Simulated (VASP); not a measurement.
# GdCo2B2 (P1) in VASP: single point with PBE

Aim: the single point of GdCo2B2 with PBE.

Everything below comes from runs of VASP 6.6.1. Logs are shortened: lines on timing, memory, paths and dates and some standing lists are left out, and cuts for length are marked.

**1. The cell of the first run**

The typed cell holds 5 atoms: a = 3.656 Å, b = 3.672 Å, c = 5.244 Å, α = 71.79°, β = 70.91°, γ = 91.97°.

**2. Single point, PBE, collinear spin, ferromagnetic start**

Input file POSCAR:

```
GdCo2B2
1.0
   -0.0631680000      3.6549490000      0.0197200000
    3.6713660000     -0.0631680000      0.0523580000
    1.7353800000      1.7700090000     -4.6206590000
Gd Co B
1 2 2
Direct
    0.0304690000      0.9739900000      0.9567640000
    0.7190880000      0.2188170000      0.5145130000
    0.2744630000      0.7579990000      0.5113180000
    0.3785450000      0.3963160000      0.2016400000
    0.6063820000      0.5905590000      0.7622880000
```

Input file INCAR.step1:

```
PREC = Accurate ; ENCUT = 520
EDIFF = 1E-6 ; ISMEAR = 0
SIGMA = 0.0536 ; LREAL = F
LASPH = T ; NELM = 150
ALGO = Normal ; ISIF = 2
LWAVE = F ; LCHARG = T
ISPIN = 2 ; MAGMOM = 7.55 0.04 0.04 0 -0.01
LMAXMIX = 6 ; GGA = PE
NBANDS = 33
```

Input file KPOINTS.step1:

```
Automatic mesh
0
Gamma
  5 5 4
  0 0 0.5
```

Input file INCAR.step2:

```
PREC = Accurate ; ENCUT = 520
EDIFF = 1E-6 ; ISMEAR = -5
SIGMA = 0.0536 ; LREAL = F
LASPH = T ; NELM = 150
ALGO = Normal ; ISIF = 2
LWAVE = F ; LCHARG = F
ISPIN = 2 ; MAGMOM = 7.55 0.04 0.04 0 -0.01
LORBIT = 10 ; LMAXMIX = 6
GGA = PE ; NBANDS = 33
NEDOS = 2001 ; ICHARG = 11
```

Input file KPOINTS.step2:

```
Automatic mesh
0
Gamma
  8 8 6
```

Potentials or basis: VASP PAW PBE potentials, release 64 (Gd, Co, B).

Launch:

```console
$ cat potpaw_PBE.64/Gd/POTCAR potpaw_PBE.64/Co/POTCAR potpaw_PBE.64/B/POTCAR > POTCAR
$ cp INCAR.step1 INCAR
$ cp KPOINTS.step1 KPOINTS
$ mpirun -np 1 vasp_std > vasp.out
$ cp INCAR.step2 INCAR
$ cp KPOINTS.step2 KPOINTS
$ mpirun -np 1 vasp_std > vasp.out
```

OUTCAR:

```text
PREC = Accurate
   ENCUT = 520
   EDIFF = 1E-6
   ISMEAR = -5
   LREAL = F
   LASPH = T
   NELM = 150
   ISIF = 2
   ISPIN = 2
   LORBIT = 10
   GGA = PE
   ICHARG = 11

 ion  position               nearest neighbor table
   1  0.030  0.974  0.957-   3 2.59   5 2.67   5 2.68   2 2.69   4 2.71   5 2.72   4 2.79   4 2.80
                             2 2.82   3 2.97   3 3.14   2 3.17   3 3.19   2 3.19
   2  0.719  0.219  0.515-   5 2.13   5 2.21   3 2.31   4 2.32   4 2.36   3 2.60   3 2.69   1 2.69
                             3 2.78   1 2.82   1 3.17   1 3.19
   3  0.274  0.758  0.511-   5 2.04   2 2.31   5 2.32   4 2.33   4 2.35   1 2.59   2 2.60   2 2.69
                             2 2.78   1 2.97   1 3.14   1 3.19
   4  0.379  0.396  0.202-   5 2.05   2 2.32   3 2.33   3 2.35   2 2.36   1 2.71   1 2.79   1 2.80

   5  0.606  0.591  0.762-   3 2.04   4 2.05   2 2.13   2 2.21   3 2.32   1 2.67   1 2.68   1 2.72

  LATTYP: Found a triclinic cell.
 ALAT       =     3.6555480119
 B/A-ratio  =     1.4416262342
 C/A-ratio  =     2.4158675067
 COS(alpha) =     0.0027598649
 COS(beta)  =     0.5937998937
 COS(gamma) =     0.7176303556

  Lattice vectors:

 A1 = (   0.0631680000,  -3.6549490000,  -0.0197200000)
 A2 = (   3.7345340000,  -3.7181170000,   0.0326380000)
 A3 = (  -5.3435780000,  -5.3617900000,   4.5485810000)

Analysis of symmetry for initial positions (statically):
=====================================================================
 Subroutine PRICEL returns:
 Original cell was already a primitive cell.

 Routine SETGRP: Setting up the symmetry group for a
 triclinic supercell.

 Subroutine GETGRP returns: Found  1 space group operations
 (whereof  1 operations were pure point group operations)
 out of a pool of  2 trial point group operations.

The static configuration has the point symmetry C_1 .

Analysis of symmetry for dynamics (positions and initial velocities):
=====================================================================
 Subroutine PRICEL returns:
 Original cell was already a primitive cell.

 Routine SETGRP: Setting up the symmetry group for a
 triclinic supercell.

 Subroutine GETGRP returns: Found  1 space group operations
 (whereof  1 operations were pure point group operations)
 out of a pool of  2 trial point group operations.

The dynamic configuration has the point symmetry C_1 .

Analysis of structural, dynamic, and magnetic symmetry:
[... 149 lines left out ...]
   LRPA    =     F    only Hartree local field effects (RPA)
 spin polarized calculation
 Fermi weights with tetrahedron method with Bloechl corrections
  energy-cutoff  :      520.00
  volume of cell :       62.45
 maximum number of plane-waves:      1698

 number of electron      41.9999999 magnetization       7.1476163

 Free energy of the ion-electron system (eV)
  ---------------------------------------------------
  ext. energy  EPLUGINS =         0.00000000
  ---------------------------------------------------
  free energy    TOTEN  =       -40.16526696 eV

  energy without entropy =      -40.16526696  energy(sigma->0) =      -40.16526696

 E-fermi :   6.3061     XC(G=0): -12.1324

 val. band max:        6.3628352794   @ k =  -0.2500   0.2500  -0.0000
 cond. band min:       6.2250629804   @ k =   0.3750   0.5000   0.1667
 fundamental gap:     -0.1377722991
 Fermi energy:         6.3061051960

 spin component 1

 k-point     1 :       0.0000    0.0000    0.0000
  band No.  band energies     occupation
      1     -37.7407      1.00000
      2     -15.2593      1.00000
      3     -15.1032      1.00000
      4     -15.0715      1.00000
      5      -3.4956      1.00000
      6       0.7747      1.00000
[... 853 lines left out ...]
     32      12.2791      0.00000
     33      13.7626      0.00000

 [... further k-points ...]

 spin component 2

 k-point     1 :       0.0000    0.0000    0.0000
  band No.  band energies     occupation
      1     -34.6292      1.00000
      2     -13.1408      1.00000
      3     -12.9216      1.00000
      4     -12.8894      1.00000
      5      -3.3753      1.00000
      6       0.8781      1.00000
[... 853 lines left out ...]
     32      13.0227      0.00000
     33      14.4760      0.00000

 [... further k-points ...]

------------------------ aborting loop because EDIFF is reached ----------------------------------------

  FORCE on cell =-STRESS in cart. coord.  units (eV):
  Direction    XX          YY          ZZ          XY          YZ          ZX
  --------------------------------------------------------------------------------------
  -------------------------------------------------------------------------------------
  Total       -4.1342534     -3.8163977     -6.1171357      1.9382000     -0.2462277     -1.4699760
  in kB     -106.0609257    -97.9065950   -156.9301686     49.7229536     -6.3167735    -37.7110451
  external PRESSURE =    -120.2992298 kB  Pullay stress =       0.0000000 kB

 VOLUME and BASIS-vectors are now :
 -----------------------------------------------------------------------------
  energy-cutoff  :      520.00
  volume of cell :       62.45
      direct lattice vectors                 reciprocal lattice vectors
    -0.063168000  3.654949000  0.019720000     0.003189665  0.273085880  0.105807363
     3.671366000 -0.063168000  0.052358000     0.270975267  0.004125610  0.103350502
     1.735380000  1.770009000 -4.620659000     0.003084111  0.001212222 -0.214796689

 POSITION                                       TOTAL-FORCE (eV/Angst)
 -----------------------------------------------------------------------------------
      5.23430      1.74332     -4.36928         1.063917     -0.569928     -2.063647
      1.65081      3.52510     -2.35175         0.707557      1.090955      1.595939
      3.65289      1.86030     -2.31753        -1.416758     -1.468265      1.679635
      1.78103      1.71543     -0.90349        -0.369368      0.432629     -1.626224
      3.45271      3.52825     -3.47939         0.014653      0.514609      0.414297
 -----------------------------------------------------------------------------------
    total drift:                                0.001419      0.007259     -0.013945

  FREE ENERGIE OF THE ION-ELECTRON SYSTEM (eV)
  ---------------------------------------------------
  free  energy   TOTEN  =       -40.1652669609 eV

  energy  without entropy=      -40.1652669609  energy(sigma->0) =      -40.16526696

 total charge

# of ion       s       p       d       f       tot
--------------------------------------------------
    1        2.048   5.637   0.614   7.001  15.301
    2        0.459   0.502   7.341   0.000   8.302
    3        0.464   0.505   7.344   0.000   8.313
    4        0.685   0.923   0.000   0.000   1.608
    5        0.691   1.041   0.000   0.000   1.732
--------------------------------------------------
tot          4.347   8.609  15.300   7.001  35.256

 magnetization (x)

# of ion       s       p       d       f       tot
--------------------------------------------------
    1       -0.002  -0.075   0.079   6.781   6.783
    2       -0.001   0.006   0.027   0.000   0.032
    3       -0.001   0.007   0.030   0.000   0.035
    4       -0.005   0.000   0.000   0.000  -0.005
    5       -0.006  -0.006   0.000   0.000  -0.012
--------------------------------------------------
tot         -0.015  -0.068   0.136   6.781   6.834
```

Wall time 18 min (1 thread of Intel Xeon Platinum 8559C (Emerald Rapids), shared host); peak memory 0.71 GiB.

Results:

| Item | Value |
| --- | --- |
| Net moment | 7.15 μB per cell |
| Site moments | Gd +6.78; Co +0.03, +0.04; B -0.01 μB |
| Valence electrons inside the program's atomic spheres | Gd 15.30; Co 8.30, 8.31; B 1.61, 1.73 |

Levels at points of the mesh, in eV from the Fermi level:
Spin up:
```
           k point  band 22  band 23  band 24  band 25  band 26  band 27  band 28  band 29
(0.00, 0.00, 0.00)    -0.81    -0.46    -0.07     0.16     0.23     0.42     2.42     2.84
(0.50, 0.00, 0.00)    -1.22    -0.97    -0.65    -0.55     0.58     2.00     2.65     3.46
(0.00, 0.50, 0.00)    -1.26    -1.01    -0.78    -0.35     0.51     2.15     2.54     3.82
(0.50, 0.50, 0.00)    -1.10    -0.98    -0.61    -0.45    -0.03     0.75     1.20     4.87
(0.00, 0.00, 0.50)    -0.19     0.34     0.37     0.59     0.70     1.72     3.45     3.63
(0.50, 0.00, 0.50)    -1.27    -1.02    -0.78    -0.28     0.34     2.24     2.67     3.87
(0.00, 0.50, 0.50)    -1.21    -0.92    -0.67    -0.50     0.52     2.06     2.98     3.48
(0.50, 0.50, 0.50)    -1.20    -0.76    -0.54    -0.53    -0.33     0.87     1.14     4.76
```
Spin down:
| k point | band 15 | band 16 | band 17 | band 18 | band 19 | band 20 |
| --- | --- | --- | --- | --- | --- | --- |
| (0.00, 0.00, 0.00) | -0.80 | -0.35 | 0.14 | 0.31 | 0.40 | 0.64 |
| (0.50, 0.00, 0.00) | -1.19 | -1.05 | -0.65 | -0.43 | 0.75 | 1.25 |
| (0.00, 0.50, 0.00) | -1.31 | -1.04 | -0.75 | -0.21 | 0.67 | 1.23 |
| (0.50, 0.50, 0.00) | -0.94 | -0.82 | -0.57 | -0.43 | 0.14 | 0.79 |
| (0.00, 0.00, 0.50) | -0.17 | 0.29 | 0.40 | 0.48 | 0.65 | 1.51 |
| (0.50, 0.00, 0.50) | -1.31 | -1.07 | -0.74 | -0.16 | 0.52 | 1.24 |
| (0.00, 0.50, 0.50) | -1.22 | -0.98 | -0.66 | -0.40 | 0.69 | 1.21 |
| (0.50, 0.50, 0.50) | -1.08 | -0.67 | -0.54 | -0.34 | -0.22 | 0.93 |

Caveat: the k points lie up to 0.37 Å⁻¹ apart; spin-orbit coupling is left out, which moves the levels of the heavy elements; semilocal functionals describe open f shells poorly, which spoils levels, moments and volumes. The state reached can hang on the start; a lower one may exist.
